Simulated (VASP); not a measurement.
These are optB88-vdW, VASP's PBE PAW potentials (set 64) (plane waves; VASP) values and carry that method's errors.

A VASP calculation is set up with these files.

POSCAR:
```
Dy
1
    1.7911933652    -3.1024377163     0.0000000000
    1.7911933652     3.1024377163     0.0000000000
    0.0000000000     0.0000000000     5.5468916267
Dy
2
Direct
  0.3333330000   0.6666670000   0.2500000000
  0.6666670000   0.3333330000   0.7500000000
```

**INCAR**
```
SYSTEM = Dy
PREC = Accurate
ENCUT = 520
EDIFF = 1E-7
NELM = 100
ALGO = Normal
LREAL = .FALSE.
LASPH = .TRUE.
ISMEAR = 0
SIGMA = 0.05
GGA = BO
PARAM1 = 0.1833333333
PARAM2 = 0.22
LUSE_VDW = .TRUE.
AGGAC = 0.0
LMAXMIX = 6
LWAVE = .FALSE.
LCHARG = .FALSE.
LORBIT = 11
ICHARG = 11
```

File KPOINTS:
```
k-points along high-symmetry lines
10
Line-mode
Reciprocal
  0.000000   0.000000   0.000000 ! GAMMA
  0.000000   0.500000   0.000000 ! M

  0.000000   0.500000   0.000000 ! M
 -0.333333   0.666667   0.000000 ! K

 -0.333333   0.666667   0.000000 ! K
  0.000000   0.000000   0.000000 ! GAMMA

  0.000000   0.000000   0.000000 ! GAMMA
  0.000000   0.000000   0.500000 ! A

  0.000000   0.000000   0.500000 ! A
  0.000000   0.500000   0.500000 ! L

  0.000000   0.500000   0.500000 ! L
 -0.333333   0.666667   0.500000 ! H

 -0.333333   0.666667   0.500000 ! H
  0.000000   0.000000   0.500000 ! A

  0.000000   0.500000   0.500000 ! L
  0.000000   0.500000   0.000000 ! M

 -0.333333   0.666667   0.500000 ! H
 -0.333333   0.666667   0.000000 ! K
```

POTCAR, in this order: Dy_3 (PBE.64 set). Program: vasp_std. Read from the step before: CHGCAR.

Output

**OSZICAR**
```
       N       E                     dE             d eps       ncg     rms          rms(c)
DAV:   1     0.570477788612E+02    0.57048E+02   -0.87869E+03  2340   0.124E+03
DAV:   2    -0.375862466057E+00   -0.57424E+02   -0.56193E+02  2355   0.317E+02
DAV:   3    -0.391299134269E+01   -0.35371E+01   -0.32954E+01  3277   0.421E+01
DAV:   4    -0.404259423691E+01   -0.12960E+00   -0.12608E+00  3085   0.874E+00
DAV:   5    -0.404676763378E+01   -0.41734E-02   -0.41570E-02  3327   0.108E+00
DAV:   6    -0.404685705115E+01   -0.89417E-04   -0.89411E-04  3248   0.136E-01
DAV:   7    -0.404685867344E+01   -0.16223E-05   -0.16221E-05  3438   0.168E-02
DAV:   8    -0.404685869643E+01   -0.22995E-07   -0.22880E-07  2794   0.187E-03
   1 F= -.40468587E+01 E0= -.40437520E+01  d E =-.621329E-02
```

OUTCAR:
```
 val. band max:        3.2517241827   @ k =  -0.0741   0.5370   0.0000

 cond. band min:       3.2598395893   @ k =  -0.0741   0.5370   0.5000



 k-point     1 :       0.0000    0.0000    0.0000
  band No.  band energies     occupation
      1     -20.5083      2.00000
      2     -19.8874      2.00000
      3     -19.8874      2.00000
      4     -19.7613      2.00000
      5     -19.7613      2.00000
      6     -19.6994      2.00000
      7      -1.9498      2.00000
      8       0.9796      2.00000
      9       4.7199      0.00000
     10       4.9338      0.00000
     11       4.9338      0.00000
     12       5.4281      0.00000
     13       5.6805      0.00000

 k-point     2 :       0.0000    0.0556    0.0000
  band No.  band energies     occupation
      1     -20.5010      2.00000
      2     -19.9018      2.00000
      3     -19.8925      2.00000
      4     -19.7767      2.00000
      5     -19.7630      2.00000
      6     -19.7031      2.00000
      7      -1.8737      2.00000
      8       1.0527      2.00000
      9       4.6074      0.00000
     10       4.7268      0.00000
     11       5.0053      0.00000
     12       5.5747      0.00000
     13       5.6112      0.00000

 k-point     3 :       0.0000    0.1111    0.0000
  band No.  band energies     occupation
      1     -20.4797      2.00000
      2     -19.9432      2.00000
      3     -19.9068      2.00000
      4     -19.8206      2.00000
      5     -19.7680      2.00000
      6     -19.7141      2.00000
      7      -1.6504      2.00000
      8       1.2617      2.00000
      9       4.3002      0.00000
     10       4.3465      0.00000
     11       5.2183      0.00000
     12       5.3596      0.00000
     13       5.8055      0.00000

 k-point     4 :       0.0000    0.1667    0.0000
  band No.  band energies     occupation
      1     -20.4456      2.00000
      2     -20.0069      2.00000
      3     -19.9282      2.00000
      4     -19.8862      2.00000
...
```

The 4f electrons are frozen in the core of the lanthanide potential, so the 4f levels and their magnetism are missing. Dy is a metal: bands cross the Fermi level, and the lines for the valence band maximum and conduction band minimum don't mark a real gap. The density is held fixed in this step, so its total energy and stress have no physical meaning.

The crystal is elemental Dy in the hcp structure, run without spin polarization. It was relaxed first.
